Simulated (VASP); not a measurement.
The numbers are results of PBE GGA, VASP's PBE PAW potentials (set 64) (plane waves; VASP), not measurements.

VASP input:

### POSCAR
```
Sn
1.0
  0.0000000000   3.3236602641   3.3236602641
  3.3236602641   0.0000000000   3.3236602641
  3.3236602641   3.3236602641   0.0000000000
Sn
2
Cartesian
  0.0000000000   0.0000000000   0.0000000000
  1.6618301320   1.6618301320   1.6618301320
```

### INCAR
```
SYSTEM = Sn
PREC = Accurate
ENCUT = 400
EDIFF = 1E-6
NELM = 100
ALGO = Normal
LREAL = .FALSE.
LASPH = .TRUE.
ISMEAR = 1
SIGMA = 0.1
GGA = PE
LMAXMIX = 4
LWAVE = .FALSE.
LCHARG = .FALSE.
IBRION = 2
ISIF = 3
NSW = 60
EDIFFG = -0.01
```

**KPOINTS**
```
Regular mesh
0
G
9 9 9
0 0 0
```

POTCAR, in this order: Sn_d (PBE.64 set). Program: vasp_std.

Output

**OUTCAR**
```
 ion  position               nearest neighbor table
   1  0.000  0.000  0.000-   2 2.88   2 2.88   2 2.88   2 2.88
   2  0.250  0.250  0.250-   1 2.88   1 2.88   1 2.88   1 2.88
  LATTYP: Found a face centered cubic cell.
 ALAT       =     6.6473205282
 Subroutine PRICEL returns:
 Original cell was already a primitive cell.
 Subroutine GETGRP returns: Found 48 space group operations
The static configuration has the point symmetry T_d .
 The point group associated with its full space group is O_h .
The dynamic configuration has the point symmetry T_d .
 Subroutine INISYM returns: Found 48 space group operations
 Subroutine IBZKPT returns following result:
 Found     35 irreducible k-points:

 Following reciprocal coordinates:
            Coordinates               Weight
  0.000000  0.000000  0.000000      1.000000
  0.111111  0.000000  0.000000      8.000000
  0.222222  0.000000  0.000000      8.000000
  0.333333  0.000000  0.000000      8.000000
  0.444444  0.000000  0.000000      8.000000
  0.111111  0.111111  0.000000      6.000000
  0.222222  0.111111  0.000000     24.000000
  0.333333  0.111111  0.000000     24.000000
  0.444444  0.111111  0.000000     24.000000
 -0.444444  0.111111  0.000000     24.000000
 -0.333333  0.111111  0.000000     24.000000
 -0.222222  0.111111  0.000000     24.000000
 -0.111111  0.111111  0.000000     12.000000
  0.222222  0.222222  0.000000      6.000000
  0.333333  0.222222  0.000000     24.000000
  0.444444  0.222222  0.000000     24.000000
 -0.444444  0.222222  0.000000     24.000000
 -0.333333  0.222222  0.000000     24.000000
 -0.222222  0.222222  0.000000     12.000000
  0.333333  0.333333  0.000000      6.000000
  0.444444  0.333333  0.000000     24.000000
 -0.444444  0.333333  0.000000     24.000000
 -0.333333  0.333333  0.000000     12.000000
...
```

**OSZICAR**
```
       N       E                     dE             d eps       ncg     rms          rms(c)
DAV:   1     0.191116120616E+03    0.19112E+03   -0.13219E+04  1262   0.188E+03
DAV:   2     0.992735986630E+01   -0.18119E+03   -0.17959E+03  1266   0.398E+02
DAV:   3    -0.718901341158E+01   -0.17116E+02   -0.17058E+02  1442   0.137E+02
DAV:   4    -0.771280629425E+01   -0.52379E+00   -0.52255E+00  1440   0.267E+01
DAV:   5    -0.773241144088E+01   -0.19605E-01   -0.19604E-01  1660   0.458E+00    0.291E+00
DAV:   6    -0.770098416578E+01    0.31427E-01   -0.26753E-02  1546   0.233E+00    0.171E+00
DAV:   7    -0.768585674020E+01    0.15127E-01   -0.43538E-02  1350   0.242E+00    0.163E-01
DAV:   8    -0.768750074030E+01   -0.16440E-02   -0.50159E-03  1350   0.917E-01    0.587E-02
DAV:   9    -0.768795407984E+01   -0.45334E-03   -0.66164E-04  1538   0.156E-01    0.158E-02
DAV:  10    -0.768796699654E+01   -0.12917E-04   -0.35839E-05  1514   0.599E-02    0.576E-03
DAV:  11    -0.768797174778E+01   -0.47512E-05   -0.87976E-06  1030   0.165E-02    0.166E-03
DAV:  12    -0.768797194394E+01   -0.19616E-06   -0.21395E-07   848   0.512E-03
   1 F= -.76879719E+01 E0= -.76878262E+01  d E =-.768797E+01
       N       E                     dE             d eps       ncg     rms          rms(c)
DAV:   1    -0.768962055614E+01   -0.16488E-02   -0.36270E-02  1398   0.328E+00    0.214E-01
DAV:   2    -0.768832911492E+01    0.12914E-02   -0.23147E-03  1594   0.827E-01    0.962E-02
DAV:   3    -0.768802282697E+01    0.30629E-03   -0.94411E-04  1640   0.504E-01    0.137E-02
DAV:   4    -0.768799990203E+01    0.22925E-04   -0.36551E-05  1404   0.781E-02    0.367E-03
DAV:   5    -0.768799740557E+01    0.24965E-05   -0.15512E-06   884   0.151E-02    0.173E-03
DAV:   6    -0.768799651967E+01    0.88590E-06   -0.51030E-07   662   0.113E-02
   2 F= -.76879965E+01 E0= -.76878474E+01  d E =-.245757E-04
```

**OUTCAR**
```
------------------------ aborting loop because EDIFF is reached ----------------------------------------
  FORCE on cell =-STRESS in cart. coord.  units (eV):
  Direction    XX          YY          ZZ          XY          YZ          ZX
  --------------------------------------------------------------------------------------
  Total       -0.0049642     -0.0049642     -0.0049642      0.0000000      0.0000000      0.0000000
  in kB       -0.1080620     -0.1080620     -0.1080620      0.0000000      0.0000000      0.0000000
  external PRESSURE =      -0.1080620 kB  Pullay stress =       0.0000000 kB
  volume of cell :       73.60
      direct lattice vectors                 reciprocal lattice vectors
    -0.000000000  3.326222274  3.326222274    -0.150320682  0.150320682  0.150320682
     3.326222274  0.000000000  3.326222274     0.150320682 -0.150320682  0.150320682
     3.326222274  3.326222274  0.000000000     0.150320682  0.150320682 -0.150320682
 POSITION                                       TOTAL-FORCE (eV/Angst)
 -----------------------------------------------------------------------------------
      0.00000      0.00000      0.00000         0.000000      0.000000      0.000000
      1.66311      1.66311      1.66311        -0.000000     -0.000000     -0.000000
 -----------------------------------------------------------------------------------
    total drift:                               -0.000000      0.000000      0.000000
  FREE ENERGIE OF THE ION-ELECTRON SYSTEM (eV)
  ---------------------------------------------------
  free  energy   TOTEN  =        -7.6879965197 eV

  energy  without entropy=       -7.6875490539  energy(sigma->0) =       -7.68784736

 reached required accuracy - stopping structural energy minimisation
```
(Selected blocks of OUTCAR.)

### CONTCAR
```
Sn
   1.00000000000000
    -0.0000000000000000    3.3262222738266676    3.3262222738266676
     3.3262222738266676    0.0000000000000000    3.3262222738266676
     3.3262222738266676    3.3262222738266676    0.0000000000000000
  Sn
     2
Direct
     0.0000000000000000    0.0000000000000000    0.0000000000000000
     0.2500000000000000    0.2500000000000000    0.2500000000000000
```

The compound is Sn in the diamond structure, grey tin, stable below 13 °C. This run relaxes it. Symmetry was kept, so distortions that lower it aren't found. The start is the result of an earlier pass.
